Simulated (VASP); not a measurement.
# AcN (Pm-3m) in VASP: a series of runs

Runs on AcN. Level: PBEsol. Tasks: single point.

All numbers are computed with VASP 6.6.1; they aren't measurements. Logs are shortened: lines on timing, memory, paths and dates and some standing lists are left out, and cuts for length are marked.

## 1. The cell of the first run

The structure is cubic, space group Pm-3m (No. 221). Conventional cell: a = 3.251 Å, b = 3.251 Å, c = 3.251 Å, α = 90.00°, β = 90.00°, γ = 90.00°. Ac (site symmetry m-3m) has 8 N at 2.82 Å and 6 Ac at 3.25 Å within 3.7 Å. N (site symmetry m-3m) has 8 Ac at 2.82 Å and 6 N at 3.25 Å within 3.7 Å.

## 2. Single point, PBEsol (17.18 Å³/atom)

INCAR reads:

```
SYSTEM = AcN
ALGO = Normal
EDIFF = 1E-6
ENCUT = 600
GGA = PS
GGA_COMPAT = .False.
ISIF = 2
ISMEAR = 0
LASPH = .True.
LCHARG = .False.
LMAXMIX = 6
LREAL = .False.
LWAVE = .False.
NBANDS = 15
NELM = 200
PREC = Accurate
SIGMA = 0.05
```

KPOINTS reads:

```
k-points
0
Gamma
  10 10 10
  0 0 0
```

POSCAR reads:

```
AcN
1.0
    3.2511674912      0.0000000000      0.0000000000
    0.0000000000      3.2511674912      0.0000000000
    0.0000000000      0.0000000000      3.2511674912
Ac N
1 1
Direct
    0.0000000000      0.0000000000      0.0000000000
    0.5000000000      0.5000000000      0.5000000000
```

Potentials or basis: VASP PAW PBE potentials, release 64 (Ac, N).

The run is started by

```sh
$ cat potpaw_PBE.64/Ac/POTCAR potpaw_PBE.64/N/POTCAR > POTCAR
$ mpirun -np 1 vasp_std > vasp.out
```

OUTCAR:

```text
SYSTEM = AcN
   EDIFF = 1E-6
   ENCUT = 600
   GGA = PS
   ISIF = 2
   ISMEAR = 0
   LASPH = .True.
   LREAL = .False.
   NELM = 200
   PREC = Accurate

 ion  position               nearest neighbor table
   1  0.000  0.000  0.000-
   2  0.500  0.500  0.500-

  LATTYP: Found a simple cubic cell.
 ALAT       =     3.2511674912

  Lattice vectors:

 A1 = (   3.2511674912,   0.0000000000,   0.0000000000)
 A2 = (   0.0000000000,   3.2511674912,   0.0000000000)
 A3 = (   0.0000000000,   0.0000000000,   3.2511674912)

Analysis of symmetry for initial positions (statically):
=====================================================================
 Subroutine PRICEL returns:
 Original cell was already a primitive cell.

 Routine SETGRP: Setting up the symmetry group for a
 simple cubic supercell.

 Subroutine GETGRP returns: Found 48 space group operations
 (whereof 48 operations were pure point group operations)
 out of a pool of 48 trial point group operations.

The static configuration has the point symmetry O_h .

Analysis of symmetry for dynamics (positions and initial velocities):
=====================================================================
 Subroutine PRICEL returns:
 Original cell was already a primitive cell.

 Routine SETGRP: Setting up the symmetry group for a
 simple cubic supercell.

 Subroutine GETGRP returns: Found 48 space group operations
 (whereof 48 operations were pure point group operations)
 out of a pool of 48 trial point group operations.

The dynamic configuration has the point symmetry O_h .

 Subroutine INISYM returns: Found 48 space group operations
 (whereof 48 operations are pure point group operations),
 and found     1 'primitive' translations

----------------------------------------------------------------------------------------

                                     Primitive cell

  volume of cell :      34.3651

  direct lattice vectors                    reciprocal lattice vectors
     3.251167491  0.000000000  0.000000000     0.307581816  0.000000000  0.000000000
     0.000000000  3.251167491  0.000000000     0.000000000  0.307581816  0.000000000
     0.000000000  0.000000000  3.251167491     0.000000000  0.000000000  0.307581816

  length of vectors
     3.251167491  3.251167491  3.251167491     0.307581816  0.307581816  0.307581816

  position of ions in fractional coordinates (direct lattice)
     0.000000000  0.000000000  0.000000000
     0.500000000  0.500000000  0.500000000

  ion indices of the primitive-cell ions
   primitive index   ion index
                 1           1
                 2           2

----------------------------------------------------------------------------------------

 KPOINTS: k-points

Automatic generation of k-mesh.
 Grid dimensions read from file:
 generate k-points for:   10   10   10

 Generating k-lattice:

  Cartesian coordinates                     Fractional coordinates (reciprocal lattice)
     0.030758182  0.000000000  0.000000000     0.100000000  0.000000000  0.000000000
     0.000000000  0.030758182  0.000000000     0.000000000  0.100000000  0.000000000
     0.000000000  0.000000000  0.030758182     0.000000000  0.000000000  0.100000000

  Length of vectors
     0.030758182  0.030758182  0.030758182

  Shift w.r.t. Gamma in fractional coordinates (k-lattice)
     0.000000000  0.000000000  0.000000000

 Subroutine IBZKPT returns following result:
 ===========================================

 Found     56 irreducible k-points:

 Following reciprocal coordinates:
            Coordinates               Weight
  0.000000  0.000000  0.000000      1.000000
  0.100000  0.000000  0.000000      6.000000
  0.200000  0.000000  0.000000      6.000000
  0.300000  0.000000  0.000000      6.000000
  0.400000  0.000000  0.000000      6.000000
  0.500000  0.000000  0.000000      3.000000
[... 16 lines left out ...]
  0.200000  0.100000  0.100000     24.000000
  0.300000  0.100000  0.100000     24.000000
 [... further k-points ...]
   k-points           NKPTS =     56   k-points in BZ     NKDIM =     56   number of bands    NBANDS=     15
   number of dos      NEDOS =    301   number of ions     NIONS =      2
   total plane-waves  NPLWV =  21952
   dimension x,y,z NGX =    28 NGY =   28 NGZ =   28
   dimension x,y,z NGXF=    56 NGYF=   56 NGZF=   56
   ions per type =               1   1
   NGX,Y,Z   is equivalent  to a cutoff of  14.32, 14.32, 14.32 a.u.
   NGXF,Y,Z  is equivalent  to a cutoff of  28.64, 28.64, 28.64 a.u.
 SYSTEM =  AcN
   PREC   = accura    normal or accurate (medium, high low for compatibility)
   ISTART =      0    job   : 0-new  1-cont  2-samecut
   ICHARG =      2    charge: 1-file 2-atom 10-const
   ISPIN  =      1    spin polarized calculation?
   LNONCOLLINEAR =      F non collinear calculations
   LSORBIT =      F    spin-orbit coupling
   LASPH  =      T    aspherical Exc in radial PAW
   ENCUT  =  600.0 eV  44.10 Ry    6.64 a.u.   6.49  6.49  6.49*2*pi/ulx,y,z
   NELM   =    200;   NELMIN=  2; NELMDL= -5     # of ELM steps
   EDIFF  = 0.1E-05   stopping-criterion for ELM
   LREAL  =      F    real-space projection
   EDIFFG = 0.1E-04   stopping-criterion for IOM
   NSW    =      0    number of steps for IOM
   IBRION =     -1    ionic relax: 0-MD 1-quasi-New 2-CG
   NFREE  =      0    steps in history (QN), initial steepest desc. (CG)
   ISIF   =      2    stress and relaxation
   ISYM   =      2    0-nonsym 1-usesym 2-fastsym
   POTIM  = 0.5000    time-step for ionic-motion
   TEBEG  =    0.0;   TEEND  =   0.0 temperature during run
   PSTRESS=    0.0 pullay stress
   NELECT =      16.0000    total number of electrons
   NUPDOWN=      -1.0000    fix difference up-down
   EMIN   =  10.00;   EMAX   =-10.00  energy-range for DOS
   EFERMI =   0.00;   METHOD = LEGACY
   ISMEAR =     0;   SIGMA  =   0.05  broadening in eV -4-tet -1-fermi 0-gaus
   EFERMI_NEDOS =   21; number of points for ismear=-14 and -15
   IALGO  =     38    algorithm
   IMIX   =      4    mixing-type and parameters
     AMIX     =   0.40;   BMIX     =  1.00
     AMIX_MAG =   1.60;   BMIX_MAG =  1.00
  volume/ion in A,a.u.               =      17.18       115.95
  Fermi-wavevector in a.u.,A,eV,Ry     =   1.268846  2.397771 21.904964  1.609969
  Thomas-Fermi vector in A             =   2.401919
   LORBIT       =      0    0 simple, 1 ext, 2 COOP (PROOUT), +10 PAW based schemes
   GGA     = PS    functional components
   LHFCALC =     F    Hartree Fock is set to
   AEXX    =    0.0000 exact exchange contribution
   IVDW    =     0    specifies the selected vdW correction
   LEPSILON=     F    determine dielectric tensor
   LRPA    =     F    only Hartree local field effects (RPA)
 non-spin polarized calculation
 Gauss-broadening in eV      SIGMA  =   0.05
  energy-cutoff  :      600.00
  volume of cell :       34.37
 maximum number of plane-waves:      1189
 NGX is ok and might be reduce to    28
   NGX = 13   NGY = 13   NGZ = 13

 number of electron      16.0000002 magnetization

 Free energy of the ion-electron system (eV)
  ---------------------------------------------------
  ext. energy  EPLUGINS =         0.00000000
  ---------------------------------------------------
  free energy    TOTEN  =       -14.38236988 eV

  energy without entropy =      -14.38173468  energy(sigma->0) =      -14.38205228

 E-fermi :   8.6825     XC(G=0): -11.9455

 val. band max:        8.6610960190   @ k =   0.1000   0.1000   0.0000
 cond. band min:       8.6975866322   @ k =   0.1000   0.1000   0.0000
 fundamental gap:      0.0364906131
 Fermi energy:         8.6824571852

 k-point     1 :       0.0000    0.0000    0.0000
  band No.  band energies     occupation
      1     -25.9798      2.00000
      2      -4.3118      2.00000
      3      -4.3118      2.00000
      4      -4.3118      2.00000
      5      -3.8429      2.00000
      6       8.1844      2.00000
      7       8.1844      2.00000
      8       8.8659      0.00000
      9       8.8659      0.00000
     10       8.8659      0.00000
     11      12.9109      0.00000
     12      14.4880      0.00000
     13      14.4880      0.00000
     14      14.4880      0.00000
     15      16.4597      0.00000

 k-point     2 :       0.1000    0.0000    0.0000
  band No.  band energies     occupation
      1     -25.9491      2.00000
      2      -5.2300      2.00000
      3      -4.2670      2.00000
      4      -4.2670      2.00000
      5      -3.1449      2.00000
      6       8.0760      2.00000
      7       8.2674      2.00000
      8       8.7538      0.04368
      9       8.7538      0.04368
     10       8.9487      0.00000
     11      13.5432      0.00000
     12      14.2943      0.00000
     13      14.4662      0.00000
     14      14.4662      0.00000
     15      16.3624      0.00000

 k-point     3 :       0.2000    0.0000    0.0000
  band No.  band energies     occupation
      1     -25.8674      2.00000
      2      -6.4086      2.00000
      3      -4.1469      2.00000
      4      -4.1469      2.00000
      5      -2.4739      2.00000
      6       7.0239      2.00000
      7       8.4461      2.00000
      8       8.4461      2.00000
      9       8.5071      2.00000
     10      10.2724      0.00000
     11      13.7750      0.00000
     12      14.4697      0.00000
     13      14.4697      0.00000
     14      14.8709      0.00000
     15      16.1479      0.00000
[... 343 lines left out ...]
 k-point    23 :       0.2000    0.1000    0.1000
  band No.  band energies     occupation
      1     -25.8071      2.00000
      2      -6.3434      2.00000
      3      -4.7774      2.00000
      4      -4.5020      2.00000
      5      -1.9892      2.00000
      6       6.9116      2.00000
      7       8.0622      2.00000
      8       8.4097      2.00000
      9       9.3978      0.00000
     10      10.5045      0.00000
     11      13.8077      0.00000
     12      13.9179      0.00000
     13      14.7184      0.00000
     14      15.0870      0.00000
     15      15.8437      0.00000

 k-point    24 :       0.3000    0.1000    0.1000
  band No.  band energies     occupation
      1     -25.7040      2.00000
      2      -7.2915      2.00000
      3      -4.5833      2.00000
      4      -4.3389      2.00000
      5      -1.7843      2.00000
      6       6.1984      2.00000
      7       7.5986      2.00000
      8       8.2892      2.00000
      9       9.6718      0.00000
     10      12.0569      0.00000
     11      13.4120      0.00000
     12      13.8741      0.00000
     13      14.7962      0.00000
     14      15.1190      0.00000
     15      16.0717      0.00000

 [... further k-points ...]

------------------------ aborting loop because EDIFF is reached ----------------------------------------

  FORCE on cell =-STRESS in cart. coord.  units (eV):
  Direction    XX          YY          ZZ          XY          YZ          ZX
  --------------------------------------------------------------------------------------
  -------------------------------------------------------------------------------------
  Total        0.0074918      0.0074918      0.0074918      0.0000000     -0.0000000     -0.0000000
  in kB        0.3492858      0.3492858      0.3492858      0.0000000     -0.0000000     -0.0000000
  external PRESSURE =       0.3492858 kB  Pullay stress =       0.0000000 kB

 VOLUME and BASIS-vectors are now :
 -----------------------------------------------------------------------------
  energy-cutoff  :      600.00
  volume of cell :       34.37
      direct lattice vectors                 reciprocal lattice vectors
     3.251167491  0.000000000  0.000000000     0.307581816  0.000000000  0.000000000
     0.000000000  3.251167491  0.000000000     0.000000000  0.307581816  0.000000000
     0.000000000  0.000000000  3.251167491     0.000000000  0.000000000  0.307581816

 POSITION                                       TOTAL-FORCE (eV/Angst)
 -----------------------------------------------------------------------------------
      0.00000      0.00000      0.00000         0.000000      0.000000      0.000000
      1.62558      1.62558      1.62558         0.000000      0.000000      0.000000
 -----------------------------------------------------------------------------------
    total drift:                                0.000000      0.000000      0.000000

  FREE ENERGIE OF THE ION-ELECTRON SYSTEM (eV)
  ---------------------------------------------------
  free  energy   TOTEN  =       -14.3823698762 eV

  energy  without entropy=      -14.3817346767  energy(sigma->0) =      -14.38205228
```

Run time: 20 s. Hardware: 1 thread of AMD EPYC 9R45 (Zen 5), shared host; peak memory 0.17 GiB.

What came out:

```
Free energy            : -14.3824 eV
Pressure               : 0.0 GPa
Band gap on the k mesh : zero (bands 8 and 9 overlap by 0.36 eV)
```

Caveat: the PAW data sets were made with another functional, which shifts forces and pressure a little; spin-orbit coupling is left out, which moves the levels of the heavy elements.

(Continued in part 2 of 2.)

The gap in the log of VASP goes by the Fermi energy; the results here count the filled bands.